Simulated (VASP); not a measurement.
A run of VASP 6.6.1 is set up as follows.

Contents of INCAR:

```
ALGO = Fast
DIPOL = 0.5 0.5 0.500
EDIFF = 1E-6
ENCUT = 520
GGA = PE
IDIPOL = 3
ISIF = 2
ISMEAR = 0
IVDW = 12
LASPH = T
LCHARG = T
LDIPOL = T
LELF = T
LREAL = F
LVACPOTAV = T
LVHAR = T
LWAVE = F
NBANDS = 26
NELM = 60
PREC = Accurate
SIGMA = 0.02
```

Contents of KPOINTS:

```
k-points
0
Gamma
  9 9 1
```

POSCAR

```
LuTeBr
1.0
    4.1336403681      0.0000000000      0.0000000000
   -2.0668201841      3.5798375689      0.0000000000
    0.0000000000      0.0000000000     32.0000000000
Lu Te Br
1 1 1
Direct
    0.0000000000      0.0000000000      0.5007930117
    0.3333333333      0.6666666667      0.5525543531
    0.6666666667      0.3333333333      0.4466526352
```

Potentials or basis: VASP PAW PBE potentials, release 64 (Lu, Te, Br).

Run with:

```sh
$ cat potpaw_PBE.64/Lu/POTCAR potpaw_PBE.64/Te/POTCAR potpaw_PBE.64/Br/POTCAR > POTCAR
$ mpirun -np 1 vasp_std > vasp.out
```

Problem. Predict the dispersion energy per atom.

Solution. -0.228 eV.

Problem. Predict the band gap on the k mesh.

Solution. 1.75 eV, indirect (least direct gap 2.28 eV).

Forces in eV/Å, atoms in the order of the input:
```
Lu   0.000  0.000 -0.024
Te   0.000  0.000  0.039
Br   0.000  0.000 -0.015
```

Caveat: spin-orbit coupling is left out, which moves the levels of the heavy elements.

The PBE+D3(BJ) single point behind this (3 atoms in its input) took 5.2 min on one MPI rank of Intel Xeon 6975P-C (Granite Rapids). The host was shared, so the time is rough.
